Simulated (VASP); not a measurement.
Given:

```
Hf
1.0
    3.20090     0.00000     0.00000
   -1.60045     2.77206     0.00000
    0.00000     0.00000    30.20034
Hf
6
Direct
  0.66667   0.33333   0.37438
  0.33333   0.66667   0.29063
  0.66667   0.33333   0.54187
  0.33333   0.66667   0.45813
  0.66667   0.33333   0.70937
  0.33333   0.66667   0.62562
```

The numbers are results of PBE GGA, VASP's PBE PAW potentials (set 64) (plane waves; VASP), not measurements. Settings: PREC = Normal, EDIFF = 1E-5, 400 eV cut-off, 10×10×1 Γ-centred mesh, first-order Methfessel-Paxton smearing of 0.10 eV, potentials Hf_pv.

Task: The ions are relaxed. Give the cell that the relaxation ends in.

Result: 
```
Hf
1.0
    3.20090     0.00000     0.00000
   -1.60045     2.77206     0.00000
    0.00000     0.00000    30.20034
Hf
6
Direct
  0.66667   0.33333   0.37168
  0.33333   0.66667   0.29346
  0.66667   0.33333   0.54121
  0.33333   0.66667   0.45879
  0.66667   0.33333   0.70654
  0.33333   0.66667   0.62832
```

Task: How much energy does the relaxation gain?

Result: The energy (σ→0) changes by -22.9 meV/atom, in 6 ionic steps.

The cell is a thin slab with vacuum, built from Hf (hcp): (001) face.
